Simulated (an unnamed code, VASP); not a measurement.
# Si2O (amorphous SiO0.5) in two plane-wave programs, part 2 of 3

Aim: how closely do two programs agree when they are given the same cell, functional and k mesh? Of the first pair: The cell is taken from a series of runs on this material, whose earlier steps may have relaxed, scaled, displaced or heated it; both programs get it as it stands.

VASP 6.6.1 and the unnamed code.

So far: Starting point; the unnamed code: single point, PBE, pair 1; VASP: single point, PBE, pair 1.

## 4. Differences

Known differences besides the potentials themselves: the cutoff is 420 eV in the unnamed code and 600 eV in VASP (PREC = Accurate, projectors in real space). Total energies have different zeros and are not compared.

Compared:

```
      quantity  unnamed  VASP  difference
pressure (GPa)    8.92  8.88       +0.04
```

Forces on 9 of the 66 atoms, those with the largest forces and the largest differences (eV/Å; atoms numbered as in POSCAR):

```
atom         unnamed x, y, z            VASP x, y, z
 Si1    4.916, -1.820, 1.449    4.975, -1.807, 1.439
 Si2     2.751, 3.220, 1.796     2.773, 3.245, 1.813
Si13   4.586, -3.034, -1.982   4.620, -3.048, -1.997
Si17   1.814, -2.554, -0.271   1.864, -2.623, -0.251
Si18   -0.121, 0.524, -4.695   -0.109, 0.536, -4.716
Si21   2.909, -1.402, -3.029   2.944, -1.377, -3.093
Si27   -3.741, -1.975, 1.421   -3.786, -2.001, 1.461
Si35    -1.166, 4.456, 2.442    -1.169, 4.487, 2.463
Si44  -3.010, -3.285, -0.960  -3.044, -3.338, -1.005
```

The forces differ by 23 meV/Å r.m.s., which is 1.3 % of the r.m.s. force of 1.713 eV/Å (both taken over all components).

## 5. The unnamed code: single point, PBE, pair 2

A single point takes one fixed geometry, so differences don't come from the geometry; what else differs is listed under the comparison.

The cell is taken from a series of runs on this material, whose earlier steps may have relaxed, scaled, displaced or heated it; both programs get it as it stands.

input.yaml

```yaml
crystal:
  lattice:
    - [10.4839, 0.0, 0.0]
    - [0.0, 10.4839, 0.0]
    - [0.0, 0.0, 10.4839]
  atoms:
    - { symbol: Si, position: [0.59158, 0.98122, 0.74844] }
    - { symbol: Si, position: [0.004, 0.67572, 0.88191] }
    - { symbol: Si, position: [0.32603, 0.73143, 0.26628] }
    - { symbol: Si, position: [0.82842, 0.47454, 0.18452] }
    - { symbol: Si, position: [0.79777, 0.50235, 0.96308] }
    - { symbol: Si, position: [0.01627, 0.27132, 0.48357] }
    - { symbol: Si, position: [0.07976, 0.95018, 0.11191] }
    - { symbol: Si, position: [0.46157, 0.20776, 0.32896] }
    - { symbol: Si, position: [0.48497, 0.42901, 0.37542] }
    - { symbol: Si, position: [0.64433, 0.34592, 0.2011] }
    - { symbol: Si, position: [0.89143, 0.13393, 0.34752] }
    - { symbol: Si, position: [0.59372, 0.66795, 0.59586] }
    - { symbol: Si, position: [0.76004, 0.34513, 0.79682] }
    - { symbol: Si, position: [0.71891, 0.96882, 0.4023] }
    - { symbol: Si, position: [0.66203, 0.16091, 0.86342] }
    - { symbol: Si, position: [0.22681, 0.67591, 0.91093] }
    - { symbol: Si, position: [0.91315, 0.81056, 0.04271] }
    - { symbol: Si, position: [0.58619, 0.12629, 0.49058] }
    - { symbol: Si, position: [0.35753, 0.16025, 0.93068] }
    - { symbol: Si, position: [0.57593, 0.12361, 0.13686] }
    - { symbol: Si, position: [0.09004, 0.39878, 0.99377] }
    - { symbol: Si, position: [0.46653, 0.77646, 0.94258] }
    - { symbol: Si, position: [0.47824, 0.85489, 0.14942] }
    - { symbol: Si, position: [0.77069, 0.06019, 0.03266] }
    - { symbol: Si, position: [0.72725, 0.26934, 0.40503] }
    - { symbol: Si, position: [0.64889, 0.79159, 0.27696] }
    - { symbol: Si, position: [0.18002, 0.12337, 0.46145] }
    - { symbol: Si, position: [0.50375, 0.6561, 0.38842] }
    - { symbol: Si, position: [0.83936, 0.69661, 0.22458] }
    - { symbol: Si, position: [0.40239, 0.42486, 0.03153] }
    - { symbol: Si, position: [0.98714, 0.71945, 0.39838] }
    - { symbol: Si, position: [0.14603, 0.86149, 0.31332] }
    - { symbol: Si, position: [0.38082, 0.56931, 0.79358] }
    - { symbol: Si, position: [0.25769, 0.37072, 0.40168] }
    - { symbol: Si, position: [0.36268, 0.15643, 0.70059] }
    - { symbol: Si, position: [0.67288, 0.45232, 0.6135] }
    - { symbol: Si, position: [0.03586, 0.44061, 0.3021] }
    - { symbol: Si, position: [0.06717, 0.04874, 0.73102] }
    - { symbol: Si, position: [0.21004, 0.97925, 0.92831] }
    - { symbol: Si, position: [0.25922, 0.57718, 0.1139] }
    - { symbol: Si, position: [0.93824, 0.79365, 0.62009] }
    - { symbol: Si, position: [0.72228, 0.86107, 0.60282] }
    - { symbol: Si, position: [0.95603, 0.13923, 0.1291] }
    - { symbol: Si, position: [0.36503, 0.35922, 0.59759] }
    - { symbol: O, position: [0.01475, 0.2731, 0.06155] }
    - { symbol: O, position: [0.97028, 0.5217, 0.93122] }
    - { symbol: O, position: [0.95611, 0.68113, 0.73137] }
    - { symbol: O, position: [0.12015, 0.48562, 0.15023] }
    - { symbol: O, position: [0.7561, 0.40636, 0.48588] }
    - { symbol: O, position: [0.44356, 0.01979, 0.69687] }
    - { symbol: O, position: [0.46075, 0.01456, 0.17044] }
    - { symbol: O, position: [0.05144, 0.57156, 0.39275] }
    - { symbol: O, position: [0.29359, 0.83246, 0.90602] }
    - { symbol: O, position: [0.04278, 0.90699, 0.65771] }
    - { symbol: O, position: [0.5173, 0.15149, 0.97222] }
    - { symbol: O, position: [0.19319, 0.97669, 0.41202] }
    - { symbol: O, position: [0.22631, 0.10411, 0.62257] }
    - { symbol: O, position: [0.29026, 0.20194, 0.36273] }
    - { symbol: O, position: [0.51988, 0.40316, 0.55086] }
    - { symbol: O, position: [0.31049, 0.47744, 0.6832] }
    - { symbol: O, position: [0.32653, 0.28299, 0.02791] }
    - { symbol: O, position: [0.44591, 0.45706, 0.88426] }
    - { symbol: O, position: [0.53536, 0.42673, 0.11352] }
    - { symbol: O, position: [0.48168, 0.65702, 0.70925] }
    - { symbol: O, position: [0.79805, 0.90798, 0.98849] }
    - { symbol: O, position: [0.55475, 0.87494, 0.85836] }
kpoints:
  mp_grid: { grid: [1, 1, 1] }
hamiltonian:
  xc: pbe
scf:
  occupations: { method: gaussian, width: 0.05 }
output:
  forces: true
  stress: true
  populations: true
  dos:
    method: { smearing: { sigma: 0.1 } }
    de: 0.1
    projected: { site_lists: { O: [O], Si: [Si] } }
  eigenvalues: true
  write_density: true
  write_potential: true
  volumetric_format: npy
  elf: true
```

On the command line:

```bash
$ dft run input.yaml --threads 4 --pin off --max-ram 8192MiB --backend cpu --events-out ev --progress --plain --runs-dir out
```

Numbers of over 12 decimals in the logs are rounded to 6 here.

Log:

```text
[...]
Crystal: 66 atoms, lattice volume = 1152.308 Å³
Basis set: ecut = 420 eV, 22575 PW (Γ), exchange–correlation on 144×144×144 points (8 copies of the dense FFT grid, shifted against one another)
Bands: 220, of which v1, the nominal top of the filled ones, is band 154 counted from 1 (153 counted from 0)
Symmetry: 1 space group operations
[...]
k-points: 1
[...]
--- Löwdin populations: 66 sites ---
  site symbol       q [e]
     0     Si      3.0426
     1     Si      3.0779
     2     Si      4.0234
     3     Si      4.0683
     4     Si      3.7311
     5     Si      4.1072
     6     Si      4.1388
     7     Si      3.5286
[...]
62      O      6.7478
    63      O      6.7480
    64      O      6.7331
    65      O      6.7329
  spilling = 0.014414 (of n_electrons = 308.000000)
[key lines of the parts left out:]
SCF converged after 11 iterations
Free energy (F): -40462.641439 eV
Fermi energy:    5.865484 eV
P = ⅓ Tr σ = 0.1496 GPa (1.496 kbar)
```

It took 9.4 s on 4 threads of Arm Neoverse V2, shared host.

## 6. VASP: single point, PBE, pair 2

The same cell, functional, mesh and smearing now go to VASP, with its own data sets.

INCAR

```
SYSTEM = Si2O
PREC = Accurate
ENCUT = 600
EDIFF = 1E-06
NELM = 120
ISMEAR = 0
SIGMA = 0.05
LREAL = Auto
ALGO = Normal
GGA = PE
NBANDS = 200
LORBIT = 11
LWAVE = .FALSE.
LCHARG = .FALSE.
ISIF = 2
LASPH = .TRUE.
GGA_COMPAT = .FALSE.
EFERMI = MIDGAP
NCORE = 2
```

POSCAR

```
Si2O
1.0
   10.4839000000      0.0000000000      0.0000000000
    0.0000000000     10.4839000000      0.0000000000
    0.0000000000      0.0000000000     10.4839000000
Si O
44 22
Direct
    0.5915800000      0.9812200000      0.7484400000
    0.0040000000      0.6757200000      0.8819100000
    0.3260300000      0.7314300000      0.2662800000
    0.8284200000      0.4745400000      0.1845200000
    0.7977700000      0.5023500000      0.9630800000
    0.0162700000      0.2713200000      0.4835700000
    0.0797600000      0.9501800000      0.1119100000
    0.4615700000      0.2077600000      0.3289600000
    0.4849700000      0.4290100000      0.3754200000
    0.6443300000      0.3459200000      0.2011000000
    0.8914300000      0.1339300000      0.3475200000
    0.5937200000      0.6679500000      0.5958600000
    0.7600400000      0.3451300000      0.7968200000
    0.7189100000      0.9688200000      0.4023000000
    0.6620300000      0.1609100000      0.8634200000
    0.2268100000      0.6759100000      0.9109300000
    0.9131500000      0.8105600000      0.0427100000
    0.5861900000      0.1262900000      0.4905800000
    0.3575300000      0.1602500000      0.9306800000
    0.5759300000      0.1236100000      0.1368600000
    0.0900400000      0.3987800000      0.9937700000
    0.4665300000      0.7764600000      0.9425800000
    0.4782400000      0.8548900000      0.1494200000
    0.7706900000      0.0601900000      0.0326600000
    0.7272500000      0.2693400000      0.4050300000
    0.6488900000      0.7915900000      0.2769600000
    0.1800200000      0.1233700000      0.4614500000
    0.5037500000      0.6561000000      0.3884200000
    0.8393600000      0.6966100000      0.2245800000
    0.4023900000      0.4248600000      0.0315300000
    0.9871400000      0.7194500000      0.3983800000
    0.1460300000      0.8614900000      0.3133200000
    0.3808200000      0.5693100000      0.7935800000
    0.2576900000      0.3707200000      0.4016800000
    0.3626800000      0.1564300000      0.7005900000
    0.6728800000      0.4523200000      0.6135000000
    0.0358600000      0.4406100000      0.3021000000
    0.0671700000      0.0487400000      0.7310200000
    0.2100400000      0.9792500000      0.9283100000
    0.2592200000      0.5771800000      0.1139000000
    0.9382400000      0.7936500000      0.6200900000
    0.7222800000      0.8610700000      0.6028200000
    0.9560300000      0.1392300000      0.1291000000
    0.3650300000      0.3592200000      0.5975900000
    0.0147500000      0.2731000000      0.0615500000
    0.9702800000      0.5217000000      0.9312200000
    0.9561100000      0.6811300000      0.7313700000
    0.1201500000      0.4856200000      0.1502300000
    0.7561000000      0.4063600000      0.4858800000
    0.4435600000      0.0197900000      0.6968700000
    0.4607500000      0.0145600000      0.1704400000
    0.0514400000      0.5715600000      0.3927500000
    0.2935900000      0.8324600000      0.9060200000
    0.0427800000      0.9069900000      0.6577100000
    0.5173000000      0.1514900000      0.9722200000
    0.1931900000      0.9766900000      0.4120200000
    0.2263100000      0.1041100000      0.6225700000
    0.2902600000      0.2019400000      0.3627300000
    0.5198800000      0.4031600000      0.5508600000
    0.3104900000      0.4774400000      0.6832000000
    0.3265300000      0.2829900000      0.0279100000
    0.4459100000      0.4570600000      0.8842600000
    0.5353600000      0.4267300000      0.1135200000
    0.4816800000      0.6570200000      0.7092500000
    0.7980500000      0.9079800000      0.9884900000
    0.5547500000      0.8749400000      0.8583600000
```

KPOINTS

```
Automatic mesh
0
Gamma
1 1 1
0 0 0
```

PAW data sets: Si and O (PBE family, release 64).

On the command line:

```bash
$ mpirun -np 8 vasp_gam
```

Log:

```text
[... set-up lines as in an earlier step ...]
 entering main loop
       N       E                     dE             d eps       ncg     rms          rms(c)
DAV:   1     0.243237766019E+04    0.24324E+04   -0.16917E+05   400   0.160E+03
DAV:   2    -0.143440037846E+03   -0.25758E+04   -0.24395E+04   504   0.307E+02
DAV:   3    -0.431977549099E+03   -0.28854E+03   -0.28443E+03   472   0.105E+02
DAV:   4    -0.440792409736E+03   -0.88149E+01   -0.87468E+01   480   0.197E+01
[...]
DAV:  18    -0.406176893529E+03    0.17237E-05   -0.34204E-05   536   0.168E-02    0.142E-02
DAV:  19    -0.406176891554E+03    0.19751E-05   -0.16448E-05   488   0.113E-02    0.686E-03
DAV:  20    -0.406176891378E+03    0.17634E-06   -0.65274E-06   392   0.702E-03
   1 F= -.40617689E+03 E0= -.40617689E+03  d E =-.158355E-18
```

From OUTCAR (step 6):

```text
  Total        9.7159152     -6.3020973     -1.6350521     -9.7684628      1.7710556     -1.9243514
  in kB       13.5090774     -8.7624807     -2.2733881    -13.5821400      2.4624883     -2.6756318
  external PRESSURE =       0.8244028 kB  Pullay stress =       0.0000000 kB

 POSITION                                       TOTAL-FORCE (eV/Angst)
 -----------------------------------------------------------------------------------
      6.20207     10.28701      7.84657         0.040771      0.012062     -0.025329
      0.04194      7.08418      9.24586         0.023495      0.010030      0.023612
      3.41807      7.66824      2.79165         0.004860     -0.002898     -0.003260
      8.68507      4.97503      1.93449        -0.001594     -0.000830     -0.002267
      8.36374      5.26659     10.09683        -0.009548     -0.009009     -0.002438
      0.17057      2.84449      5.06970         0.000349     -0.009556     -0.010318
      0.83620      9.96159      1.17325         0.004572     -0.002013     -0.004572
      4.83905      2.17814      3.44878        -0.003326     -0.013956     -0.004033
      5.08438      4.49770      3.93587         0.005158     -0.001567     -0.014318
      6.75509      3.62659      2.10831         0.023671      0.013298      0.030043
      9.34566      1.40411      3.64336        -0.008142      0.005102      0.005308
      6.22450      7.00272      6.24694         0.025427      0.011018     -0.030837
      7.96818      3.61831      8.35378        -0.003000      0.001726     -0.001606
      7.53698     10.15701      4.21767         0.000519      0.002515     -0.005428
[...]
-----------------------------------------------------------------------------------
    total drift:                               -0.003329     -0.017869      0.007255

  FREE ENERGIE OF THE ION-ELECTRON SYSTEM (eV)
  ---------------------------------------------------
  free  energy   TOTEN  =      -406.1768913776 eV

  energy  without entropy=     -406.1768913776  energy(sigma->0) =     -406.17689138

[... 2 parts as in an earlier step ...]

[... 1 further part left out ...]
[key lines of the parts left out:]
E-fermi :   5.1070
```

The run ends at a pressure of 0.08 GPa, with forces up to 0.088 eV/Å.

## 7. Comparison

Both answers:

```
              quantity  unnamed  VASP  difference
        pressure (GPa)    0.15   0.08       +0.07
gap on the k mesh (eV)   0.636  0.636      +0.001
```

Forces on 7 of the 66 atoms, those with the largest forces and the largest differences (eV/Å; atoms numbered as in POSCAR):

```
atom         unnamed x, y, z            VASP x, y, z
Si17   -0.002, -0.007, 0.005    0.029, -0.045, 0.015
Si19    0.004, 0.000, -0.004  -0.021, -0.050, -0.037
Si30    -0.004, 0.018, 0.021    -0.043, 0.039, 0.066
Si33   -0.028, 0.010, -0.003   -0.063, 0.062, -0.002
Si36     0.003, 0.006, 0.012    -0.013, 0.036, 0.067
Si41    0.001, -0.015, 0.009  -0.028, -0.028, -0.039
Si44  -0.014, -0.011, -0.003  -0.025, -0.064, -0.045
```

The forces differ by 18 meV/Å r.m.s., which is 87.2 % of the r.m.s. force of 0.021 eV/Å (both taken over all components). A gap on the mesh is an upper bound, since the band edges may lie between its points.

## 8. The unnamed code: relaxation, PBE

The two programs are compared at the cell with which this relaxation starts, whose forces are those of its first step.

The structure compared here is the start of the unnamed-code relaxation; VASP solves that cell, so the two are compared at the walk's first step.

input.yaml

```yaml
crystal:
  lattice:
    - [10.4839, 0.0, 0.0]
    - [0.0, 10.4839, 0.0]
    - [0.0, 0.0, 10.4839]
  atoms:
    - { symbol: Si, position: [0.58616, 0.01982, 0.70607] }
    - { symbol: Si, position: [0.04599, 0.60436, 0.81972] }
    - { symbol: Si, position: [0.3493, 0.72515, 0.24703] }
    - { symbol: Si, position: [0.81069, 0.51352, 0.17022] }
    - { symbol: Si, position: [0.8183, 0.49803, 0.94256] }
    - { symbol: Si, position: [0.03781, 0.53528, 0.53924] }
    - { symbol: Si, position: [0.07236, 0.94084, 0.09611] }
    - { symbol: Si, position: [0.37522, 0.04898, 0.30702] }
    - { symbol: Si, position: [0.50668, 0.45658, 0.3979] }
    - { symbol: Si, position: [0.64357, 0.36067, 0.25023] }
    - { symbol: Si, position: [0.98836, 0.25699, 0.3232] }
    - { symbol: Si, position: [0.55218, 0.72378, 0.63416] }
    - { symbol: Si, position: [0.64534, 0.39315, 0.84933] }
    - { symbol: Si, position: [0.71305, 0.00154, 0.41208] }
    - { symbol: Si, position: [0.66692, 0.15663, 0.86098] }
    - { symbol: Si, position: [0.24682, 0.66222, 0.92107] }
    - { symbol: Si, position: [0.89795, 0.81559, 0.05077] }
    - { symbol: Si, position: [0.52073, 0.09806, 0.45912] }
    - { symbol: Si, position: [0.37819, 0.13486, 0.90088] }
    - { symbol: Si, position: [0.56505, 0.13057, 0.11119] }
    - { symbol: Si, position: [0.06685, 0.40482, 0.00953] }
    - { symbol: Si, position: [0.47644, 0.8152, 0.89924] }
    - { symbol: Si, position: [0.49553, 0.86494, 0.12713] }
    - { symbol: Si, position: [0.78059, 0.0814, 0.0404] }
    - { symbol: Si, position: [0.77275, 0.22288, 0.39574] }
    - { symbol: Si, position: [0.63844, 0.81361, 0.29939] }
    - { symbol: Si, position: [0.15629, 0.08665, 0.46665] }
    - { symbol: Si, position: [0.50553, 0.67198, 0.41694] }
    - { symbol: Si, position: [0.8284, 0.7196, 0.23955] }
    - { symbol: Si, position: [0.44299, 0.38838, 0.04305] }
    - { symbol: Si, position: [0.99361, 0.75435, 0.38495] }
    - { symbol: Si, position: [0.17109, 0.86872, 0.29127] }
    - { symbol: Si, position: [0.42191, 0.55419, 0.82378] }
    - { symbol: Si, position: [0.1472, 0.35322, 0.52726] }
    - { symbol: Si, position: [0.34831, 0.1436, 0.67089] }
    - { symbol: Si, position: [0.63633, 0.36217, 0.62714] }
    - { symbol: Si, position: [0.02664, 0.4832, 0.2613] }
    - { symbol: Si, position: [0.12485, 0.99115, 0.73578] }
    - { symbol: Si, position: [0.22771, 0.9511, 0.92689] }
    - { symbol: Si, position: [0.28199, 0.54119, 0.11981] }
    - { symbol: Si, position: [0.94793, 0.78278, 0.61416] }
    - { symbol: Si, position: [0.73332, 0.86984, 0.6019] }
    - { symbol: Si, position: [0.98632, 0.14979, 0.12234] }
    - { symbol: Si, position: [0.3534, 0.3631, 0.61141] }
    - { symbol: O, position: [0.03857, 0.25561, 0.02121] }
    - { symbol: O, position: [0.97842, 0.49902, 0.91674] }
    - { symbol: O, position: [0.00696, 0.63555, 0.66664] }
    - { symbol: O, position: [0.12396, 0.47903, 0.13509] }
    - { symbol: O, position: [0.73754, 0.27816, 0.54216] }
    - { symbol: O, position: [0.48287, 0.08973, 0.61196] }
    - { symbol: O, position: [0.47405, 0.01538, 0.1811] }
    - { symbol: O, position: [0.02152, 0.59041, 0.38774] }
    - { symbol: O, position: [0.31187, 0.81021, 0.9165] }
    - { symbol: O, position: [0.00575, 0.9149, 0.68448] }
    - { symbol: O, position: [0.52865, 0.13052, 0.95999] }
    - { symbol: O, position: [0.23067, 0.00529, 0.36035] }
    - { symbol: O, position: [0.209, 0.07178, 0.61986] }
    - { symbol: O, position: [0.1032, 0.22989, 0.43347] }
    - { symbol: O, position: [0.49833, 0.3881, 0.54897] }
    - { symbol: O, position: [0.34296, 0.4688, 0.71918] }
    - { symbol: O, position: [0.3582, 0.27435, 0.96811] }
    - { symbol: O, position: [0.50983, 0.44929, 0.90642] }
    - { symbol: O, position: [0.54984, 0.29136, 0.13155] }
    - { symbol: O, position: [0.48977, 0.69607, 0.7828] }
    - { symbol: O, position: [0.79801, 0.92248, 0.01194] }
    - { symbol: O, position: [0.51282, 0.94812, 0.82309] }
kpoints:
  mp_grid: { grid: [1, 1, 1] }
hamiltonian:
  xc: pbe
scf:
  occupations: { method: gaussian, width: 0.05 }
output:
  forces: true
relax:
  f_tol: 0.03
  max_steps: 200
```

On the command line:

```bash
$ dft run input.yaml --threads 4 --pin off --max-ram 8192MiB --backend cpu --events-out ev --progress --plain --runs-dir out
```

Log:

```text
[...]
Crystal: 66 atoms, lattice volume = 1152.308 Å³
Basis set: ecut = 420 eV, 22575 PW (Γ), exchange–correlation on 144×144×144 points (8 copies of the dense FFT grid, shifted against one another)
Bands: 220, of which v1, the nominal top of the filled ones, is band 154 counted from 1 (153 counted from 0)
Symmetry: 1 space group operations
[...]
k-points: 1
[...]
SCF iter   1: F=—  HF=-40431.206113 eV  |F-HF|=—  |Δ(HF+E_count)|=         —  Δρ=9.01e-3  dr2=2.80e0  ethr=1.77e-3  ⟨swp⟩=8.0  Hψ=1146  notcnv=0  defer=32
[...]
- { symbol: O, position: [0.970278, 0.521700, 0.931224] }
    - { symbol: O, position: [-0.043892, 0.681129, 0.731374] }
    - { symbol: O, position: [0.120147, 0.485622, 0.150226] }
    - { symbol: O, position: [0.756105, 0.406360, 0.485877] }
    - { symbol: O, position: [0.443557, 0.019793, 0.696870] }
    - { symbol: O, position: [0.460752, 0.014563, 0.170439] }
    - { symbol: O, position: [0.051436, 0.571564, 0.392748] }
[...]
- { symbol: O, position: [0.535357, 0.426732, 0.113522] }
    - { symbol: O, position: [0.481676, 0.657020, 0.709248] }
    - { symbol: O, position: [0.798049, 0.907982, -0.011505] }
    - { symbol: O, position: [0.554746, 0.874940, 0.858362] }
```

It took 3.7 min on 4 threads of Arm Neoverse V2, shared host.

[end of part 2 of 3]

[Lines on the potential files, build, host, timing and source positions are cut from VASP's logs without a mark.]

[Logs are printed without paths, hosts, clocks, repeated set-up lines and the standing remarks that a program may print on its own settings, such as how far it seeks lower states.]

[Hosts, paths, dates, database ids (printed as entryN), source tags and the programs' standing remarks are cut or masked in the printed files.]

[VASP runs that did not converge can be left out without a line of their own.]
